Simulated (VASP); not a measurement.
# CaBe2Ge2 (P1) in VASP: notebook

Runs on CaBe2Ge2. Level: PBE. Tasks: single point.

Program: VASP 6.6.1. These are calculated values, not measurements. Logs are shortened: lines on timing, memory, paths and dates and some standing lists are left out, and cuts for length are marked.

## 1. The cell of the first run

The typed cell holds 10 atoms: a = 3.933 Å, b = 3.916 Å, c = 9.702 Å, α = 90.56°, β = 89.90°, γ = 89.94°.

## 2. Single point, PBE

INCAR reads:

```
PREC = Accurate
ENCUT = 520
EDIFF = 1E-6
ISMEAR = 0
SIGMA = 0.1
LREAL = False
LASPH = True
NELM = 100
ALGO = Normal
ISIF = 2
LWAVE = False
LCHARG = False
GGA = PE
NBANDS = 53
```

KPOINTS reads:

```
Automatic mesh
0
Gamma
  4 4 2
```

POSCAR reads:

```
CaBe2Ge2
1.0
    3.9332830000      0.0019220000      0.0034110000
    0.0019220000      3.9162030000     -0.0192130000
    0.0084170000     -0.0474120000      9.7017630000
Ge Ca Be
4 2 4
Direct
    0.2561495632      0.2397800946      0.3688274151
    0.7625599390      0.7997455202      0.6225311233
    0.7442812899      0.2245759984      0.0070595453
    0.2450342749      0.6856850768      0.9808679366
    0.2349054118      0.2693257556      0.7370669943
    0.7791683985      0.7438390437      0.2663092920
    0.2632424098      0.1946671436      0.1432760437
    0.6889591818      0.7721384617      0.8268400348
    0.7539169452      0.2783061231      0.4967793467
    0.2828946891      0.7355156992      0.5010653743
```

Potentials or basis: VASP PAW PBE potentials, release 64 (Ge_d, Ca_sv, Be).

On the command line:

```
> cat potpaw_PBE.64/Ge_d/POTCAR potpaw_PBE.64/Ca_sv/POTCAR potpaw_PBE.64/Be/POTCAR > POTCAR
> mpirun -np 1 vasp_std > vasp.out
```

OUTCAR:

```text
PREC = Accurate
   ENCUT = 520
   EDIFF = 1E-6
   ISMEAR = 0
   LREAL = False
   LASPH = True
   NELM = 100
   ISIF = 2
   GGA = PE

 ion  position               nearest neighbor table
   1  0.256  0.240  0.369-   7 2.19  10 2.32   9 2.32   9 2.34  10 2.37   6 2.87   6 2.91   6 2.99
                             6 3.03
   2  0.763  0.800  0.623-   8 2.01  10 2.24   9 2.25   9 2.37  10 2.37   5 2.84   5 2.98   5 3.01

   3  0.744  0.225  0.007-   7 2.31   7 2.44   8 2.49   4 2.68   4 2.69   4 2.89   4 2.89
   4  0.245  0.686  0.981-   8 2.32   7 2.50   7 2.53   3 2.68   3 2.69   5 2.86   3 2.89   3 2.89

   5  0.235  0.269  0.737-   2 2.84   4 2.86   2 2.98   2 3.01
   6  0.779  0.744  0.266-   1 2.87   1 2.91   1 2.99   1 3.03
   7  0.263  0.195  0.143-   1 2.19   3 2.31   3 2.44   4 2.50   4 2.53
   8  0.689  0.772  0.827-   2 2.01   4 2.32   3 2.49
   9  0.754  0.278  0.497-   2 2.25   1 2.32   1 2.34   2 2.37
  10  0.283  0.736  0.501-   2 2.24   1 2.32   1 2.37   2 2.37

  LATTYP: Found a triclinic cell.
 ALAT       =    10.4268607548
 B/A-ratio  =     0.3755924907
 C/A-ratio  =     0.3772261893
 COS(alpha) =     0.0009751649
 COS(beta)  =     0.0019781911
 COS(gamma) =     0.3664810397

  Lattice vectors:

 A1 = (  -0.0103390000,  -3.8687910000,  -9.6825500000)
 A2 = (  -0.0019220000,  -3.9162030000,   0.0192130000)
 A3 = (  -3.9332830000,  -0.0019220000,  -0.0034110000)

Analysis of symmetry for initial positions (statically):
=====================================================================
 Subroutine PRICEL returns:
 Original cell was already a primitive cell.

 Routine SETGRP: Setting up the symmetry group for a
 triclinic supercell.

 Subroutine GETGRP returns: Found  1 space group operations
 (whereof  1 operations were pure point group operations)
 out of a pool of  2 trial point group operations.

The static configuration has the point symmetry C_1 .

Analysis of symmetry for dynamics (positions and initial velocities):
=====================================================================
 Subroutine PRICEL returns:
 Original cell was already a primitive cell.

 Routine SETGRP: Setting up the symmetry group for a
 triclinic supercell.

 Subroutine GETGRP returns: Found  1 space group operations
 (whereof  1 operations were pure point group operations)
 out of a pool of  2 trial point group operations.

The dynamic configuration has the point symmetry C_1 .

 Subroutine INISYM returns: Found  1 space group operations
 (whereof  1 operations are pure point group operations),
 and found     1 'primitive' translations

----------------------------------------------------------------------------------------

                                     Primitive cell

  volume of cell :     149.4377

  direct lattice vectors                    reciprocal lattice vectors
     3.933283000  0.001922000  0.003411000     0.254240795 -0.000125862 -0.000221188
     0.001922000  3.916203000 -0.019213000    -0.000125862  0.255355563  0.001248018
     0.008417000 -0.047412000  9.701763000    -0.000089637  0.000505741  0.103076599

  length of vectors
     3.933284949  3.916250601  9.701882500     0.254240922  0.255358643  0.103077878

  position of ions in fractional coordinates (direct lattice)
     0.256149563  0.239780095  0.368827415
     0.762559939  0.799745520  0.622531123
     0.744281290  0.224575998  0.007059545
     0.245034275  0.685685077  0.980867937
     0.234905412  0.269325756  0.737066994
     0.779168398  0.743839044  0.266309292
     0.263242410  0.194667144  0.143276044
     0.688959182  0.772138462  0.826840035
     0.753916945  0.278306123  0.496779347
     0.282894689  0.735515699  0.501065374

  ion indices of the primitive-cell ions
   primitive index   ion index
                 1           1
                 2           2
                 3           3
                 4           4
                 5           5
                 6           6
                 7           7
                 8           8
                 9           9
                10          10

----------------------------------------------------------------------------------------

 KPOINTS: Automatic mesh

Automatic generation of k-mesh.
 Grid dimensions read from file:
 generate k-points for:    4    4    2

 Generating k-lattice:

  Cartesian coordinates                     Fractional coordinates (reciprocal lattice)
     0.063560199 -0.000031465 -0.000055297     0.250000000  0.000000000  0.000000000
    -0.000031465  0.063838891  0.000312005     0.000000000  0.250000000  0.000000000
    -0.000044818  0.000252870  0.051538299     0.000000000  0.000000000  0.500000000

  Length of vectors
     0.063560231  0.063839661  0.051538939

  Shift w.r.t. Gamma in fractional coordinates (k-lattice)
     0.000000000  0.000000000  0.000000000

 Subroutine IBZKPT returns following result:
 ===========================================

 Found     20 irreducible k-points:

 Following reciprocal coordinates:
            Coordinates               Weight
  0.000000  0.000000  0.000000      1.000000
  0.250000 -0.000000  0.000000      2.000000
  0.500000 -0.000000  0.000000      1.000000
  0.000000  0.250000 -0.000000      2.000000
  0.250000  0.250000 -0.000000      2.000000
  0.500000  0.250000 -0.000000      2.000000
[... 12 lines left out ...]
  0.250000  0.500000  0.500000      2.000000
  0.500000  0.500000  0.500000      1.000000
   k-points           NKPTS =     20   k-points in BZ     NKDIM =     20   number of bands    NBANDS=     53
   number of dos      NEDOS =    301   number of ions     NIONS =     10
   total plane-waves  NPLWV =  64800
   dimension x,y,z NGX =    30 NGY =   30 NGZ =   72
   dimension x,y,z NGXF=    60 NGYF=   60 NGZF=  144
   ions per type =               4   2   4
   NGX,Y,Z   is equivalent  to a cutoff of  12.68, 12.74, 12.34 a.u.
   NGXF,Y,Z  is equivalent  to a cutoff of  25.36, 25.47, 24.68 a.u.
 SYSTEM =  unknown system
   PREC   = accura    normal or accurate (medium, high low for compatibility)
   ISTART =      0    job   : 0-new  1-cont  2-samecut
   ICHARG =      2    charge: 1-file 2-atom 10-const
   ISPIN  =      1    spin polarized calculation?
   LNONCOLLINEAR =      F non collinear calculations
   LSORBIT =      F    spin-orbit coupling
   LASPH  =      T    aspherical Exc in radial PAW
   ENCUT  =  520.0 eV  38.22 Ry    6.18 a.u.   7.31  7.28 18.04*2*pi/ulx,y,z
   NELM   =    100;   NELMIN=  2; NELMDL= -5     # of ELM steps
   EDIFF  = 0.1E-05   stopping-criterion for ELM
   LREAL  =      F    real-space projection
   EDIFFG = 0.1E-04   stopping-criterion for IOM
   NSW    =      0    number of steps for IOM
   IBRION =     -1    ionic relax: 0-MD 1-quasi-New 2-CG
   NFREE  =      0    steps in history (QN), initial steepest desc. (CG)
   ISIF   =      2    stress and relaxation
   ISYM   =      2    0-nonsym 1-usesym 2-fastsym
   POTIM  = 0.5000    time-step for ionic-motion
   TEBEG  =    0.0;   TEEND  =   0.0 temperature during run
   PSTRESS=    0.0 pullay stress
   NELECT =      84.0000    total number of electrons
   NUPDOWN=      -1.0000    fix difference up-down
   EMIN   =  10.00;   EMAX   =-10.00  energy-range for DOS
   EFERMI =   0.00;   METHOD = LEGACY
   ISMEAR =     0;   SIGMA  =   0.10  broadening in eV -4-tet -1-fermi 0-gaus
   EFERMI_NEDOS =   21; number of points for ismear=-14 and -15
   IALGO  =     38    algorithm
   IMIX   =      4    mixing-type and parameters
     AMIX     =   0.40;   BMIX     =  1.00
     AMIX_MAG =   1.60;   BMIX_MAG =  1.00
  volume/ion in A,a.u.               =      14.94       100.85
  Fermi-wavevector in a.u.,A,eV,Ry     =   1.351080  2.553172 24.836323  1.825418
  Thomas-Fermi vector in A             =   2.478532
   LORBIT       =      0    0 simple, 1 ext, 2 COOP (PROOUT), +10 PAW based schemes
   GGA     = PE    functional components
   LHFCALC =     F    Hartree Fock is set to
   AEXX    =    0.0000 exact exchange contribution
   IVDW    =     0    specifies the selected vdW correction
   LEPSILON=     F    determine dielectric tensor
   LRPA    =     F    only Hartree local field effects (RPA)
 non-spin polarized calculation
 Gauss-broadening in eV      SIGMA  =   0.10
  energy-cutoff  :      520.00
  volume of cell :      149.44
 maximum number of plane-waves:      4049
 NGX is ok and might be reduce to    30
   NGX = 15   NGY = 15   NGZ = 37

 number of electron      83.9999974 magnetization

 Free energy of the ion-electron system (eV)
  ---------------------------------------------------
  ext. energy  EPLUGINS =         0.00000000
  ---------------------------------------------------
  free energy    TOTEN  =       -38.39777174 eV

  energy without entropy =      -38.39165009  energy(sigma->0) =      -38.39471091

 E-fermi :   6.6970     XC(G=0): -10.7777

 val. band max:        6.5997060157   @ k =   0.0000   0.0000   0.0000
 cond. band min:       6.7060537621   @ k =   0.0000   0.5000  -0.0000
 fundamental gap:      0.1063477464
 Fermi energy:         6.6969522896

 k-point     1 :       0.0000    0.0000    0.0000
  band No.  band energies     occupation
      1     -34.2443      2.00000
      2     -34.1997      2.00000
      3     -18.2817      2.00000
      4     -18.2260      2.00000
      5     -18.1301      2.00000
      6     -18.1243      2.00000
[... 45 lines left out ...]
     52      10.3519      0.00000
     53      10.5597      0.00000

 k-point     2 :       0.2500   -0.0000    0.0000
  band No.  band energies     occupation
      1     -34.2415      2.00000
      2     -34.1969      2.00000
      3     -18.2502      2.00000
      4     -18.2020      2.00000
      5     -18.1278      2.00000
      6     -18.1219      2.00000
[... 45 lines left out ...]
     52      10.3306      0.00000
     53      10.5848      0.00000
[... 950 lines left out ...]
     52      11.2444      0.00000
     53      11.3599      0.00000

 k-point    20 :       0.5000    0.5000    0.5000
  band No.  band energies     occupation
      1     -34.2331      2.00000
      2     -34.1883      2.00000
      3     -18.2015      2.00000
      4     -18.1954      2.00000
      5     -18.1512      2.00000
      6     -18.1429      2.00000
[... 45 lines left out ...]
     52      11.4079      0.00000
     53      11.5116      0.00000

------------------------ aborting loop because EDIFF is reached ----------------------------------------

  FORCE on cell =-STRESS in cart. coord.  units (eV):
  Direction    XX          YY          ZZ          XY          YZ          ZX
  --------------------------------------------------------------------------------------
  -------------------------------------------------------------------------------------
  Total        7.3115249      6.7470115      7.6174239      0.3079759      0.0772622      0.5199742
  in kB       78.3895806     72.3372216     81.6692377      3.3019246      0.8283563      5.5748374
  external PRESSURE =      77.4653466 kB  Pullay stress =       0.0000000 kB

 VOLUME and BASIS-vectors are now :
 -----------------------------------------------------------------------------
  energy-cutoff  :      520.00
  volume of cell :      149.44
      direct lattice vectors                 reciprocal lattice vectors
     3.933283000  0.001922000  0.003411000     0.254240795 -0.000125862 -0.000221188
     0.001922000  3.916203000 -0.019213000    -0.000125862  0.255355563  0.001248018
     0.008417000 -0.047412000  9.701763000    -0.000089637  0.000505741  0.103076599

 POSITION                                       TOTAL-FORCE (eV/Angst)
 -----------------------------------------------------------------------------------
      1.01107      0.92203      3.57454         0.147373     -0.237559      0.242847
      3.00614      3.10392      6.02688         0.297682     -0.620492     -1.442577
      2.92796      0.88058      0.06671         0.329279     -0.162757     -0.940246
      0.97336      2.63925      9.50381        -0.386977      0.799283      1.028411
      0.93067      1.02024      7.14648        -0.028954     -0.175123     -0.024673
      3.06836      2.90190      2.57204        -0.410305     -0.202569     -0.508993
      1.03699      0.75607      1.38719        -0.125858      0.215943     -1.180083
      2.71832      2.98597      8.00932         0.625800     -0.035181      3.346782
      2.97009      1.06780      4.81686        -0.053995      0.304968     -0.121509
      1.11834      2.85722      4.84805        -0.394044      0.113487     -0.399961
 -----------------------------------------------------------------------------------
    total drift:                                0.001274     -0.000905      0.000665

  FREE ENERGIE OF THE ION-ELECTRON SYSTEM (eV)
  ---------------------------------------------------
  free  energy   TOTEN  =       -38.3977717351 eV

  energy  without entropy=      -38.3916500900  energy(sigma->0) =      -38.39471091
```

Run time: 2.5 min. Hardware: 1 thread of Intel Xeon Platinum 8488C (Sapphire Rapids), shared host; peak memory 0.32 GiB.

Results:

* Free energy: -38.3978 eV
* Pressure: 7.7 GPa
* Largest force: 3.405 eV/Å
* Band gap on the k mesh: zero (bands 42 and 43 overlap by 0.45 eV)

Forces on the atoms (eV/Å):
```
Ge   0.147 -0.238  0.243
Ge   0.298 -0.620 -1.443
Ge   0.329 -0.163 -0.940
Ge  -0.387  0.799  1.028
Ca  -0.029 -0.175 -0.025
Ca  -0.410 -0.203 -0.509
Be  -0.126  0.216 -1.180
Be   0.626 -0.035  3.347
Be  -0.054  0.305 -0.122
Be  -0.394  0.113 -0.400
```

Caveat: the k points lie up to 0.40 Å⁻¹ apart; forces of over 1 eV/Å act on the atoms, so gaps and moduli don't describe the material at rest.

## 3. Single point, PBE

INCAR reads:

```
SYSTEM = CaBe2Ge2
  ALGO = Normal
  EDIFF = 1E-6
  ENCUT = 520
  GGA = PE
  ISIF = 2
  ISMEAR = 0
  LASPH = .TRUE.
  LCHARG = .FALSE.
  LREAL = .FALSE.
  LWAVE = .FALSE.
  NBANDS = 53
  NELM = 100
  PREC = Accurate
  SIGMA = 0.1
```

KPOINTS reads:

```
k-points
0
G
  4 4 2
  0 0 0
```

POSCAR reads:

```
CaBe2Ge2
1.0
    3.9332830000      0.0019220000      0.0034110000
    0.0019220000      3.9162030000     -0.0192130000
    0.0084170000     -0.0474120000      9.7017630000
Ge Ca Be
4 2 4
Direct
    0.2593298139      0.2501397451      0.3707595579
    0.7552292030      0.7861219541      0.6189721058
    0.7379576927      0.2269827281      0.0041929333
    0.2497219104      0.6945211965      0.9874284740
    0.2625412829      0.2878543148      0.7329902840
    0.7655729058      0.7228648077      0.2598025774
    0.3075071433      0.1233619141      0.1450967464
    0.6323473280      0.7875418596      0.8504632720
    0.7306456658      0.3282392700      0.5021917386
    0.3027063820      0.6880594280      0.5006158318
```

Potentials or basis: VASP PAW PBE potentials, release 64 (Ge_d, Ca_sv, Be).

On the command line:

```
> cat potpaw_PBE.64/Ge_d/POTCAR potpaw_PBE.64/Ca_sv/POTCAR potpaw_PBE.64/Be/POTCAR > POTCAR
> mpirun -np 1 vasp_std > vasp.out
```

Wall time 2.4 min (1 thread of Intel Xeon Platinum 8488C (Sapphire Rapids), shared host); peak memory 0.31 GiB.

The run converged. Its results:

```
Free energy            : -37.6591 eV
Pressure               : 9.5 GPa
Largest force          : 2.615 eV/Å
Band gap on the k mesh : zero (bands 42 and 43 overlap by 0.57 eV)
```

Forces on the atoms (eV/Å):
```
Ge  -0.492 -1.818 -0.374
Ge   0.965  1.339  1.241
Ge   0.938  0.327 -0.706
Ge  -1.777 -0.293  1.741
Ca  -0.948 -0.687  0.131
Ca   0.355  0.030 -0.304
Be  -1.069  1.194 -0.366
Be   2.572  0.016 -0.470
Be   0.693 -1.589 -0.491
Be  -1.237  1.479 -0.400
```

Stress tensor (GPa, compression positive):
```
11.05  0.57  0.46
 0.57  9.87  1.21
 0.46  1.21  7.69
```

Levels at points of the mesh, in eV from the Fermi level:
```csv
k point,band 40,band 41,band 42,band 43,band 44,band 45
"(0.00, 0.00, 0.00)",-0.69,-0.10,-0.03,0.39,0.42,1.17
"(0.50, 0.00, 0.00)",-1.42,-1.21,-0.60,0.27,0.74,0.97
"(0.00, 0.50, 0.00)",-1.65,-1.13,-0.57,-0.15,0.11,1.32
"(0.50, 0.50, 0.00)",-3.19,-2.64,-2.53,0.91,1.67,1.78
"(0.00, 0.00, 0.50)",-0.86,0.04,0.30,0.49,0.56,0.76
"(0.50, 0.00, 0.50)",-1.12,-0.78,-0.34,0.12,0.39,0.95
"(0.00, 0.50, 0.50)",-1.11,-0.79,-0.52,-0.26,0.02,0.71
"(0.50, 0.50, 0.50)",-3.06,-2.94,-2.81,0.48,0.76,1.92
```

Caveat: the k points lie up to 0.40 Å⁻¹ apart, too coarse for converged energies and pressures of a metal; forces of over 1 eV/Å act on the atoms, so gaps and moduli don't describe the material at rest.

## 4. Single point, PBE

INCAR reads:

```
SYSTEM = CaBe2Ge2
PREC = Accurate ; ENCUT = 520
EDIFF = 1E-6 ; ISMEAR = 0
SIGMA = 0.1 ; LREAL = .False.
LASPH = .True. ; NELM = 100
ALGO = Normal ; ISIF = 2
LWAVE = .False. ; LCHARG = .False.
GGA = PE ; NBANDS = 53
```

KPOINTS reads:

```
Automatic mesh
0
Gamma
  4 4 2
  0 0 0
```

POSCAR reads:

```
CaBe2Ge2
1.0
    3.9332830000      0.0019220000      0.0034110000
    0.0019220000      3.9162030000     -0.0192130000
    0.0084170000     -0.0474120000      9.7017630000
Ge Ca Be
4 2 4
Direct
    0.2575136799      0.2399802958      0.3708659305
    0.7592689966      0.7858103864      0.6193222725
    0.7433290540      0.2345239198     -0.0008656764
    0.2372953383      0.6996544406      0.9994706165
    0.2679059268      0.2900681326      0.7308615199
    0.7587325145      0.7061520962      0.2515236935
    0.2571510098      0.1760755671      0.1305557348
    0.7735248593      0.7764435898      0.8759054738
    0.7637597912      0.2579306824      0.4923196369
    0.2242738968      0.7634690859      0.4859102962
```

On the command line:

```
> cat potpaw_PBE.64/Ge_d/POTCAR potpaw_PBE.64/Ca_sv/POTCAR potpaw_PBE.64/Be/POTCAR > POTCAR
> mpirun -np 1 vasp_std > vasp.out
```

Run time: 2.2 min. Hardware: 1 thread of Intel Xeon Platinum 8488C (Sapphire Rapids), shared host; peak memory 0.31 GiB.

The run converged. Its results:

| Quantity | Value |
| --- | --- |
| Free energy | -38.8230 eV |
| Pressure | 7.7 GPa |
| Largest force | 1.852 eV/Å |
| Band gap on the k mesh | zero (bands 42 and 43 overlap by 0.70 eV) |

Forces on the atoms (eV/Å):
```
Ge   0.264  0.092 -1.246
Ge  -0.503 -0.601  1.086
Ge   0.065  0.630  0.281
Ge   0.738 -0.095 -0.014
Ca  -0.155 -0.328  0.251
Ca  -0.231  0.429 -0.104
Be  -0.125  0.681  0.702
Be  -0.559 -0.681 -1.629
Be  -0.095  0.418  0.138
Be   0.599 -0.545  0.534
```

Stress tensor (GPa, compression positive):
```
 8.44 -0.17 -0.76
-0.17  8.53 -0.26
-0.76 -0.26  6.21
```

Levels at points of the mesh, in eV from the Fermi level:
```tsv
k point	band 40	band 41	band 42	band 43	band 44	band 45
(0.00, 0.00, 0.00)	-0.31	0.00	0.17	0.46	0.55	0.84
(0.50, 0.00, 0.00)	-1.92	-1.38	-1.02	0.09	0.20	1.60
(0.00, 0.50, 0.00)	-1.81	-1.16	-1.09	-0.09	0.05	1.60
(0.50, 0.50, 0.00)	-3.24	-2.61	-2.56	1.65	1.80	2.13
(0.00, 0.00, 0.50)	-0.47	0.21	0.36	0.55	0.71	0.76
(0.50, 0.00, 0.50)	-1.03	-0.92	-0.78	-0.15	0.05	1.07
(0.00, 0.50, 0.50)	-1.05	-0.91	-0.78	-0.34	-0.12	1.20
(0.50, 0.50, 0.50)	-3.03	-2.86	-2.83	0.73	0.87	2.70
```

Caveat: the k points lie up to 0.40 Å⁻¹ apart, too coarse for converged energies and pressures of a metal; forces of over 1 eV/Å act on the atoms, so gaps and moduli don't describe the material at rest.

## 5. Overview

| cell | gap on the mesh (eV) | pressure (GPa) | largest force (eV/Å) |
| --- | --- | --- | --- |
| as given, atomic positions A | none | 7.7 | 3.40 |
| as given, atomic positions B | none | 9.5 | 2.61 |
| as given, atomic positions C | none | 7.7 | 1.85 |

Alike in all rows: task single point; level PBE; potentials or basis VASP PAW PBE potentials, release 64 (Ge_d, Ca_sv, Be); no spin polarisation; k mesh 4 × 4 × 2; cutoff (eV) 520; smearing gaussian 0.1 eV.

Caveats: all runs use coarse meshes; forces of over 1 eV/Å act on the atoms, so gaps and moduli don't describe the material at rest.

Absolute energies hang on the potentials; compare differences alone.
